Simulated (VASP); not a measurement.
# ZrAs (P6mm) in VASP: further runs

ZrAs is run at these levels: PBE; tasks: relaxation of cell and atoms, single point.

Program: VASP 6.6.1. These are calculated values, not measurements. Logs are shortened: lines on timing, memory, paths and dates and some standing lists are left out, and cuts for length are marked.

### 1 The cell of the first run

It takes space group P6mm (No. 183, hexagonal). Conventional cell: a = 2.949 Å, b = 2.949 Å, c = 5.810 Å, α = 90.00°, β = 90.00°, γ = 120.00°. Within 3.1 Å of Zr (site symmetry 6mm) lie 1 As at 2.34 Å and 6 Zr at 2.95 Å. As (site symmetry 6mm) has 1 Zr at 2.34 Å and 6 As at 2.95 Å within 3.1 Å.

The cell was generated, and may not be a known phase.

### 2 Relaxation of cell and atoms, PBE

Input file INCAR:

```
SYSTEM = ZrAs
PREC = Accurate ; ENCUT = 600
EDIFF = 1E-6 ; ISMEAR = 0
SIGMA = 0.1 ; LREAL = .False.
LASPH = .True. ; NELM = 100
ALGO = Normal ; ISIF = 3
LWAVE = .False. ; LCHARG = .False.
GGA = PE ; IBRION = 2
NSW = 90 ; EDIFFG = -0.04
```

Input file KPOINTS:

```
regular mesh
0
Gamma
  6 6 4
  0 0 0
```

Input file POSCAR:

```
ZrAs
1.0
    2.9485508000      0.0000000000      0.0000000000
   -1.4742754000      2.5535199000      0.0000000000
    0.0000000000      0.0000000000      5.8100822700
Zr As
1 1
Direct
    0.0000000000      0.0000000000      0.3886288900
    0.0000000000      0.0000000000      0.9860846100
```

Potentials or basis: VASP PAW PBE potentials, release 64 (Zr_sv, As).

On the command line:

```
$ cat potpaw_PBE.64/Zr_sv/POTCAR potpaw_PBE.64/As/POTCAR > POTCAR
$ mpirun -np 1 vasp_std > vasp.out
```

OUTCAR:

```text
SYSTEM = ZrAs
   PREC = Accurate
   ENCUT = 600
   EDIFF = 1E-6
   ISMEAR = 0
   LREAL = .False.
   LASPH = .True.
   NELM = 100
   ISIF = 3
   GGA = PE
   IBRION = 2
   NSW = 90
   EDIFFG = -0.04

 ion  position               nearest neighbor table
   1  0.000  0.000  0.389-   2 2.34
   2  0.000  0.000  0.986-   1 2.34

  LATTYP: Found a hexagonal cell.
 ALAT       =     2.9485508000
 C/A-ratio  =     1.9704874239

  Lattice vectors:

 A1 = (   2.9485508000,   0.0000000000,   0.0000000000)
 A2 = (  -1.4742754000,   2.5535199000,   0.0000000000)
 A3 = (   0.0000000000,   0.0000000000,   5.8100822700)

Analysis of symmetry for initial positions (statically):
=====================================================================
 Subroutine PRICEL returns:
 Original cell was already a primitive cell.

 Routine SETGRP: Setting up the symmetry group for a
 hexagonal supercell.

 Subroutine GETGRP returns: Found 12 space group operations
 (whereof 12 operations were pure point group operations)
 out of a pool of 24 trial point group operations.

The static configuration has the point symmetry C_6v.

Analysis of symmetry for dynamics (positions and initial velocities):
=====================================================================
 Subroutine PRICEL returns:
 Original cell was already a primitive cell.

 Routine SETGRP: Setting up the symmetry group for a
 hexagonal supercell.

 Subroutine GETGRP returns: Found 12 space group operations
 (whereof 12 operations were pure point group operations)
 out of a pool of 24 trial point group operations.

The dynamic configuration has the point symmetry C_6v.

 Subroutine INISYM returns: Found 12 space group operations
 (whereof 12 operations are pure point group operations),
 and found     1 'primitive' translations

----------------------------------------------------------------------------------------

                                     Primitive cell

  volume of cell :      43.7452

  direct lattice vectors                    reciprocal lattice vectors
     2.948550800  0.000000000  0.000000000     0.339149660  0.195808147  0.000000000
    -1.474275400  2.553519900  0.000000000     0.000000000  0.391616294  0.000000000
     0.000000000  0.000000000  5.810082270     0.000000000  0.000000000  0.172114602

  length of vectors
     2.948550800  2.948550802  5.810082270     0.391616294  0.391616294  0.172114602

  position of ions in fractional coordinates (direct lattice)
     0.000000000  0.000000000  0.388628890
     0.000000000  0.000000000  0.986084610

  ion indices of the primitive-cell ions
   primitive index   ion index
                 1           1
                 2           2

----------------------------------------------------------------------------------------

 KPOINTS: regular mesh

Automatic generation of k-mesh.
 Grid dimensions read from file:
 generate k-points for:    6    6    4

 Generating k-lattice:

  Cartesian coordinates                     Fractional coordinates (reciprocal lattice)
     0.056524943  0.032634691  0.000000000     0.166666667  0.000000000  0.000000000
     0.000000000  0.065269382  0.000000000     0.000000000  0.166666667  0.000000000
     0.000000000  0.000000000  0.043028651     0.000000000  0.000000000  0.250000000

  Length of vectors
     0.065269382  0.065269382  0.043028651

  Shift w.r.t. Gamma in fractional coordinates (k-lattice)
     0.000000000  0.000000000  0.000000000

 Subroutine IBZKPT returns following result:
 ===========================================

 Found     21 irreducible k-points:

 Following reciprocal coordinates:
            Coordinates               Weight
  0.000000  0.000000  0.000000      1.000000
  0.166667  0.000000  0.000000      6.000000
  0.333333  0.000000  0.000000      6.000000
  0.500000 -0.000000  0.000000      3.000000
  0.166667  0.166667  0.000000      6.000000
  0.333333  0.166667  0.000000     12.000000
[... 13 lines left out ...]
  0.333333  0.166667  0.500000     12.000000
  0.333333  0.333333  0.500000      2.000000
   k-points           NKPTS =     21   k-points in BZ     NKDIM =     21   number of bands    NBANDS=     12
   number of dos      NEDOS =    301   number of ions     NIONS =      2
   total plane-waves  NPLWV =  27648
   dimension x,y,z NGX =    24 NGY =   24 NGZ =   48
   dimension x,y,z NGXF=    48 NGYF=   48 NGZF=   96
   ions per type =               1   1
   NGX,Y,Z   is equivalent  to a cutoff of  13.53, 13.53, 13.73 a.u.
   NGXF,Y,Z  is equivalent  to a cutoff of  27.06, 27.06, 27.47 a.u.
 SYSTEM =  ZrAs
   PREC   = accura    normal or accurate (medium, high low for compatibility)
   ISTART =      0    job   : 0-new  1-cont  2-samecut
   ICHARG =      2    charge: 1-file 2-atom 10-const
   ISPIN  =      1    spin polarized calculation?
   LNONCOLLINEAR =      F non collinear calculations
   LSORBIT =      F    spin-orbit coupling
   LASPH  =      T    aspherical Exc in radial PAW
   ENCUT  =  600.0 eV  44.10 Ry    6.64 a.u.   5.89  5.89 11.60*2*pi/ulx,y,z
   NELM   =    100;   NELMIN=  2; NELMDL= -5     # of ELM steps
   EDIFF  = 0.1E-05   stopping-criterion for ELM
   LREAL  =      F    real-space projection
   EDIFFG = -.4E-01   stopping-criterion for IOM
   NSW    =     90    number of steps for IOM
   IBRION =      2    ionic relax: 0-MD 1-quasi-New 2-CG
   NFREE  =      1    steps in history (QN), initial steepest desc. (CG)
   ISIF   =      3    stress and relaxation
   ISYM   =      2    0-nonsym 1-usesym 2-fastsym
   POTIM  = 0.5000    time-step for ionic-motion
   TEBEG  =    0.0;   TEEND  =   0.0 temperature during run
   PSTRESS=    0.0 pullay stress
   NELECT =      17.0000    total number of electrons
   NUPDOWN=      -1.0000    fix difference up-down
   EMIN   =  10.00;   EMAX   =-10.00  energy-range for DOS
   EFERMI =   0.00;   METHOD = LEGACY
   ISMEAR =     0;   SIGMA  =   0.10  broadening in eV -4-tet -1-fermi 0-gaus
   EFERMI_NEDOS =   21; number of points for ismear=-14 and -15
   IALGO  =     38    algorithm
   IMIX   =      4    mixing-type and parameters
     AMIX     =   0.40;   BMIX     =  1.00
     AMIX_MAG =   1.60;   BMIX_MAG =  1.00
  volume/ion in A,a.u.               =      21.87       147.60
  Fermi-wavevector in a.u.,A,eV,Ry     =   1.194669  2.257598 19.418712  1.427235
  Thomas-Fermi vector in A             =   2.330654
   LORBIT       =      0    0 simple, 1 ext, 2 COOP (PROOUT), +10 PAW based schemes
   GGA     = PE    functional components
   LHFCALC =     F    Hartree Fock is set to
   AEXX    =    0.0000 exact exchange contribution
   IVDW    =     0    specifies the selected vdW correction
   LEPSILON=     F    determine dielectric tensor
   LRPA    =     F    only Hartree local field effects (RPA)
 conjugate gradient relaxation of ions
 non-spin polarized calculation
 Gauss-broadening in eV      SIGMA  =   0.10
  energy-cutoff  :      600.00
  volume of cell :       43.75
 maximum number of plane-waves:      1476
 NGX is ok and might be reduce to    24
   NGX = 11   NGY = 11   NGZ = 23

--------------------------------------- Ionic step        1  -------------------------------------------

 number of electron      17.0000000 magnetization

 Free energy of the ion-electron system (eV)
  ---------------------------------------------------
  ext. energy  EPLUGINS =         0.00000000
  ---------------------------------------------------
  free energy    TOTEN  =       -11.62693077 eV

  energy without entropy =      -11.61272103  energy(sigma->0) =      -11.61982590

------------------------ aborting loop because EDIFF is reached ----------------------------------------

  FORCE on cell =-STRESS in cart. coord.  units (eV):
  Direction    XX          YY          ZZ          XY          YZ          ZX
  --------------------------------------------------------------------------------------
  -------------------------------------------------------------------------------------
  Total        2.9290338      2.9290338      6.7253019      0.0000000      0.0000000     -0.0000000
  in kB      107.2765556    107.2765558    246.3157728      0.0000000      0.0000000     -0.0000000
  external PRESSURE =     153.6229614 kB  Pullay stress =       0.0000000 kB
[... 21 lines left out ...]
  energy  without entropy=      -11.6127210292  energy(sigma->0) =      -11.61982590

--------------------------------------- Ionic step        2  -------------------------------------------

 number of electron      16.9999999 magnetization

 E-fermi :   4.6455     XC(G=0):  -9.4241

 val. band max:        4.6331814998   @ k =   0.3333   0.3333   0.5000
 cond. band min:       4.6629081149   @ k =   0.3333   0.0000   0.5000
 fundamental gap:      0.0297266151
 Fermi energy:         4.6455169482

 k-point     1 :       0.0000    0.0000    0.0000
  band No.  band energies     occupation
      1     -44.5901      2.00000
      2     -22.6982      2.00000
      3     -22.1059      2.00000
      4     -22.1059      2.00000
      5      -7.3109      2.00000
      6       0.8311      2.00000
      7       1.3263      2.00000
      8       4.9147      0.00014
      9       5.7105      0.00000
     10       5.7105      0.00000
     11       8.0771      0.00000
     12       8.0771      0.00000
[... 363 lines left out ...]
  FREE ENERGIE OF THE ION-ELECTRON SYSTEM (eV)
  ---------------------------------------------------
  free  energy   TOTEN  =       -12.1998663442 eV

  energy  without entropy=      -12.1784466379  energy(sigma->0) =      -12.18915649

[... ionic steps 4 to 15 ...]

--------------------------------------- Ionic step       16  -------------------------------------------

 number of electron      17.0000001 magnetization

------------------------ aborting loop because EDIFF is reached ----------------------------------------

  FORCE on cell =-STRESS in cart. coord.  units (eV):
  Direction    XX          YY          ZZ          XY          YZ          ZX
  --------------------------------------------------------------------------------------
  -------------------------------------------------------------------------------------
  Total        0.1103737      0.1103737     -0.6200897     -0.0000000      0.0000000      0.0000000
  in kB        3.9435850      3.9435850    -22.1554176     -0.0000000      0.0000000      0.0000000
  external PRESSURE =      -4.7560825 kB  Pullay stress =       0.0000000 kB
[... 57 lines left out ...]
  energy  without entropy=      -12.8030189476  energy(sigma->0) =      -12.80999929

--------------------------------------- Ionic step       18  -------------------------------------------

 number of electron      17.0000001 magnetization

 Free energy of the ion-electron system (eV)
  ---------------------------------------------------
  ext. energy  EPLUGINS =         0.00000000
  ---------------------------------------------------
  free energy    TOTEN  =       -12.81705148 eV

  energy without entropy =      -12.80294851  energy(sigma->0) =      -12.81000000

 E-fermi :   7.0724     XC(G=0): -10.5986

 val. band max:        7.0288975089   @ k =   0.3333   0.3333   0.0000
 cond. band min:       7.0885234791   @ k =   0.3333   0.3333   0.2500
 fundamental gap:      0.0596259702
 Fermi energy:         7.0723961570

 k-point     1 :       0.0000    0.0000    0.0000
  band No.  band energies     occupation
      1     -41.6726      2.00000
      2     -19.8232      2.00000
      3     -19.1697      2.00000
      4     -19.1697      2.00000
      5      -5.7369      2.00000
      6       3.5216      2.00000
      7       3.7133      2.00000
      8       8.3866      0.00000
      9       8.3866      0.00000
     10       9.1229      0.00000
     11      10.8251      0.00000
     12      10.8251      0.00000
[... 327 lines left out ...]
  FREE ENERGIE OF THE ION-ELECTRON SYSTEM (eV)
  ---------------------------------------------------
  free  energy   TOTEN  =       -12.8170514845 eV

  energy  without entropy=      -12.8029485115  energy(sigma->0) =      -12.81000000

 reached required accuracy - stopping structural energy minimisation
```

It took 89 s on 1 thread of AMD EPYC 9R45 (Zen 5), shared host; peak memory 0.15 GiB.

What came out:

```yaml
Free_energy: -12.8171 eV
Relaxed_volume: 22.38 Å³/atom
Relaxed_cell: a = 3.092 Å, b = 3.092 Å, c = 5.407 Å, α = 90.00°, β = 90.00°, γ = 120.00°
Space_group_after_relaxing_to_0.1_Å: P6/mmm (No. 191)
Energy_gained_by_relaxing: 595.1 meV/atom
Ionic_steps: 18
Pressure_after_relaxing: 0.0 GPa
Largest_force_after_relaxing: 0.030 eV/Å
Band_gap_on_the_k_mesh: zero (an odd number of electrons rules out a gap without spin polarisation)
```

Forces in eV/Å, atoms in the order of the input:
```
Zr   0.000  0.000  0.030
As   0.000  0.000 -0.030
```

Step by step:
| step | energy change (eV) | largest force (eV/Å) | pressure (GPa) | volume (Å³) |
| --- | --- | --- | --- | --- |
| 1 | 0.0000 | 4.6145 | 15.36 | 43.75 |
| 2 | 0.0235 | 0.2204 | -10.69 | 58.28 |
| 3 | -0.5729 | 0.4124 | -2.97 | 49.30 |
| 4 | -0.5821 | 0.5663 | -2.04 | 48.77 |
| 5 | -0.5848 | 0.7539 | -0.98 | 48.21 |
| 6 | -0.8310 | 1.1539 | -2.84 | 48.25 |
| 7 | -0.6508 | 0.2233 | 6.61 | 47.23 |
| 8 | -0.9495 | 1.7398 | -2.17 | 48.12 |
| 9 | -0.9838 | 1.7391 | -0.76 | 47.91 |
| 10 | -1.0509 | 0.8426 | -0.89 | 47.79 |
| 11 | -1.0544 | 0.5386 | -0.73 | 47.75 |
| 12 | -1.1128 | 0.3797 | -1.81 | 47.56 |
| 13 | -1.1589 | 0.1965 | -3.28 | 47.24 |
| 14 | -1.1616 | 0.1475 | -3.57 | 47.12 |
| 15 | -1.1823 | 0.0881 | -1.93 | 45.84 |
| 16 | -1.1877 | 0.0345 | -0.48 | 44.84 |
| 17 | -1.1900 | 0.0313 | -0.10 | 44.78 |
| 18 | -1.1901 | 0.0304 | -0.01 | 44.76 |

Final structure:
```
Zr As
1.0
     3.09186    0.00000    0.00000
    -1.54593    2.67763    0.00000
     0.00000    0.00000    5.40671
Zr As
1 1
Direct
  0.00000 0.00000 0.43707
  0.00000 0.00000 0.93765
```

Caveat: the k points lie up to 0.39 Å⁻¹ apart in the final cell, too coarse for converged energies and pressures of a metal; an odd number of electrons without spin polarisation forces a metal; a magnetic or distorted state may lie lower.

(Part 1 of 2 ends here.)

The gap in the log of VASP goes by the Fermi energy; the results here count the filled bands.